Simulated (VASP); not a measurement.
Method: PBE GGA, VASP's PBE PAW potentials (set 64) (plane waves; VASP).

VASP ran on this input.

**POSCAR**
```
Be2C
1.0
  0.0000000000   2.1478482769   2.1478482769
  2.1478482769   0.0000000000   2.1478482769
  2.1478482769   2.1478482769   0.0000000000
Be C
2 1
Direct
  0.2500000000   0.2500000000   0.2500000000
  0.7500000000   0.7500000000   0.7500000000
  0.0000000000   0.0000000000   0.0000000000
```

File KPOINTS:
```
K-points
0
G
 9 9 9
```

### INCAR
```
# general
SYSTEM =Be2C
PREC   =Accurate
ENCUT  =620   # plane-wave cut-off (eV)
LREAL  =.FALSE.
LASPH  =.TRUE.

# electronic loop
EDIFF  =1E-6
NELM   =100
ALGO   =Normal   # blocked Davidson

# smearing
ISMEAR =0
SIGMA  =0.05

# functional
GGA    =PE   # PBE

# ions
IBRION =2
NSW    =40   # most ionic steps
ISIF   =3
EDIFFG =-0.02
PSTRESS=50

# output
LWAVE  =.FALSE.
LCHARG =.FALSE.
```

POTCAR, in this order: Be C (PBE.64 set). Program: vasp_std.

Output of the run:

OUTCAR:
```
 ion  position               nearest neighbor table
   1  0.250  0.250  0.250-   3 1.86   3 1.86   3 1.86   3 1.86   2 2.15   2 2.15   2 2.15   2 2.15
                             2 2.15   2 2.15
   2  0.750  0.750  0.750-   3 1.86   3 1.86   3 1.86   3 1.86   1 2.15   1 2.15   1 2.15   1 2.15
                             1 2.15   1 2.15
   3  0.000  0.000  0.000-   1 1.86   2 1.86   2 1.86   2 1.86   2 1.86   1 1.86   1 1.86   1 1.86
  LATTYP: Found a face centered cubic cell.
 ALAT       =     4.2956965538
 Subroutine PRICEL returns:
 Original cell was already a primitive cell.
 Subroutine GETGRP returns: Found 48 space group operations
The static configuration has the point symmetry O_h .
The dynamic configuration has the point symmetry O_h .
 Subroutine INISYM returns: Found 48 space group operations
 Subroutine IBZKPT returns following result:
 Found     35 irreducible k-points:

 Following reciprocal coordinates:
            Coordinates               Weight
  0.000000  0.000000  0.000000      1.000000
  0.111111  0.000000  0.000000      8.000000
  0.222222  0.000000  0.000000      8.000000
  0.333333  0.000000  0.000000      8.000000
  0.444444  0.000000  0.000000      8.000000
  0.111111  0.111111  0.000000      6.000000
  0.222222  0.111111  0.000000     24.000000
  0.333333  0.111111  0.000000     24.000000
  0.444444  0.111111  0.000000     24.000000
 -0.444444  0.111111  0.000000     24.000000
 -0.333333  0.111111  0.000000     24.000000
 -0.222222  0.111111  0.000000     24.000000
 -0.111111  0.111111  0.000000     12.000000
  0.222222  0.222222  0.000000      6.000000
  0.333333  0.222222  0.000000     24.000000
  0.444444  0.222222  0.000000     24.000000
 -0.444444  0.222222  0.000000     24.000000
 -0.333333  0.222222  0.000000     24.000000
 -0.222222  0.222222  0.000000     12.000000
  0.333333  0.333333  0.000000      6.000000
  0.444444  0.333333  0.000000     24.000000
 -0.444444  0.333333  0.000000     24.000000
 -0.333333  0.333333  0.000000     12.000000
  0.444444  0.444444  0.000000      6.000000
 -0.444444  0.444444  0.000000     12.000000
  0.333333  0.222222  0.111111     24.000000
  0.444444  0.222222  0.111111     48.000000
 -0.444444  0.222222  0.111111     48.000000
  0.444444  0.333333  0.111111     24.000000
 -0.444444  0.333333  0.111111     48.000000
 -0.333333  0.333333  0.111111     48.000000
 -0.222222  0.333333  0.111111     24.000000
 -0.444444  0.444444  0.111111     24.000000
 -0.333333  0.444444  0.111111     24.000000
 -0.333333  0.444444  0.222222     24.000000
   k-points           NKPTS =     35   k-points in BZ     NKDIM =     35   number of bands    NBANDS=      8
   number of dos      NEDOS =    301   number of ions     NIONS =      3
   total plane-waves  NPLWV =  21952
   dimension x,y,z NGX =    28 NGY =   28 NGZ =   28
   dimension x,y,z NGXF=    56 NGYF=   56 NGZF=   56
   ions per type =               2   1
   PREC   = accura    normal or accurate (medium, high low for compatibility)
   ISTART =      0    job   : 0-new  1-cont  2-samecut
   ICHARG =      2    charge: 1-file 2-atom 10-const
   ISPIN  =      1    spin polarized calculation?
   LNONCOLLINEAR =      F non collinear calculations
   LSORBIT =      F    spin-orbit coupling
   INIWAV =      1    electr: 0-lowe 1-rand  2-diag
   ENCUT  =  620.0 eV  45.57 Ry    6.75 a.u.   6.17  6.17  6.17*2*pi/ulx,y,z
   NELM   =    100;   NELMIN=  2; NELMDL= -5     # of ELM steps
   EDIFF  = 0.1E-05   stopping-criterion for ELM
   LREAL  =      F    real-space projection
   NLSPLINE    = F    spline interpolate recip. space projectors
   LMAXMIX     =    2 max onsite mixed and CHGCAR
   VOSKOWN=      0    Vosko Wilk Nusair interpolation
   EDIFFG = -.2E-01   stopping-criterion for IOM
...
```

### OSZICAR
```
       N       E                     dE             d eps       ncg     rms          rms(c)
DAV:   1     0.937054121501E+01    0.93705E+01   -0.45690E+03   560   0.106E+03
DAV:   2    -0.180846169943E+02   -0.27455E+02   -0.26252E+02   888   0.145E+02
DAV:   3    -0.185790854740E+02   -0.49447E+00   -0.49447E+00   664   0.196E+01
DAV:   4    -0.185817630085E+02   -0.26775E-02   -0.26775E-02   888   0.144E+00
DAV:   5    -0.185817644286E+02   -0.14201E-05   -0.14200E-05   672   0.250E-02    0.541E+00
DAV:   6    -0.175198087560E+02    0.10620E+01   -0.41157E+00   576   0.115E+01    0.218E+00
DAV:   7    -0.174590373629E+02    0.60771E-01   -0.17108E-01   824   0.347E+00    0.127E+00
DAV:   8    -0.174494587148E+02    0.95786E-02   -0.10300E-02   576   0.159E+00    0.142E-01
DAV:   9    -0.174494981627E+02   -0.39448E-04   -0.61784E-05   928   0.782E-02    0.109E-01
DAV:  10    -0.174495367529E+02   -0.38590E-04   -0.12753E-04   616   0.102E-01    0.116E-02
DAV:  11    -0.174495331878E+02    0.35652E-05   -0.33381E-05   640   0.333E-02    0.255E-03
DAV:  12    -0.174495330848E+02    0.10301E-06   -0.95708E-07   456   0.966E-03
   1 F= -.16831089E+02 E0= -.16831089E+02  d E =-.168311E+02
```

OUTCAR:
```
------------------------ aborting loop because EDIFF is reached ----------------------------------------
  FORCE on cell =-STRESS in cart. coord.  units (eV):
  Direction    XX          YY          ZZ          XY          YZ          ZX
  --------------------------------------------------------------------------------------
  Total        0.6223843      0.6223843      0.6223843      0.0000000     -0.0000000      0.0000000
  in kB       50.3185808     50.3185808     50.3185808      0.0000000     -0.0000000      0.0000000
  external PRESSURE =       0.3185808 kB  Pullay stress =      50.0000000 kB
  volume of cell :       19.82
      direct lattice vectors                 reciprocal lattice vectors
     0.000000000  2.147848277  2.147848277    -0.232791117  0.232791117  0.232791117
     2.147848277  0.000000000  2.147848277     0.232791117 -0.232791117  0.232791117
     2.147848277  2.147848277  0.000000000     0.232791117  0.232791117 -0.232791117
  FREE ENERGIE OF THE ION-ELECTRON SYSTEM (eV)
  ---------------------------------------------------
  free  energy   TOTEN  =       -17.4495330848 eV

  energy  without entropy=      -17.4495330848  energy(sigma->0) =      -17.44953308
  enthalpy is  TOTEN    =       -16.8310893178 eV   P V=        0.6184437670

 reached required accuracy - stopping structural energy minimisation
```
(Selected blocks of OUTCAR.)

### OUTCAR
```
 val. band max:        7.9565703709   @ k =   0.0000   0.0000   0.0000

 cond. band min:       9.2694870893   @ k =   0.4444   0.4444   0.0000


 Fermi energy:         8.1878883743

 k-point     1 :       0.0000    0.0000    0.0000
  band No.  band energies     occupation
      1      -7.2544      2.00000
      2       7.9566      2.00000
      3       7.9566      2.00000
      4       7.9566      2.00000
      5      12.1292      0.00000
      6      12.1292      0.00000
      7      12.1292      0.00000
      8      14.9669      0.00000

 k-point     2 :       0.1111    0.0000    0.0000
  band No.  band energies     occupation
      1      -7.0548      2.00000
      2       6.3663      2.00000
      3       7.5834      2.00000
      4       7.5834      2.00000
      5      12.6717      0.00000
      6      12.6717      0.00000
      7      13.1235      0.00000
      8      15.4119      0.00000

 k-point     3 :       0.2222    0.0000    0.0000
  band No.  band energies     occupation
      1      -6.4657      2.00000
      2       3.7113      2.00000
      3       6.9180      2.00000
      4       6.9180      2.00000
      5      13.4386      0.00000
      6      13.4386      0.00000
      7      14.1305      0.00000
      8      16.4846      0.00000

 k-point     4 :       0.3333    0.0000    0.0000
  band No.  band energies     occupation
      1      -5.5390      2.00000
      2       1.2168      2.00000
      3       6.3930      2.00000
      4       6.3930      2.00000
      5      13.3906      0.00000
      6      13.3906      0.00000
      7      14.7793      0.00000
      8      17.3820      0.00000

 k-point     5 :       0.4444    0.0000    0.0000
  band No.  band energies     occupation
      1      -4.5393      2.00000
      2      -0.6028      2.00000
      3       6.1235      2.00000
      4       6.1235      2.00000
      5      13.0611      0.00000
      6      13.0611      0.00000
      7      15.1636      0.00000
...
```

The compound is Be2C in the antifluorite structure. It was relaxed first under an external pressure of 5 GPa.
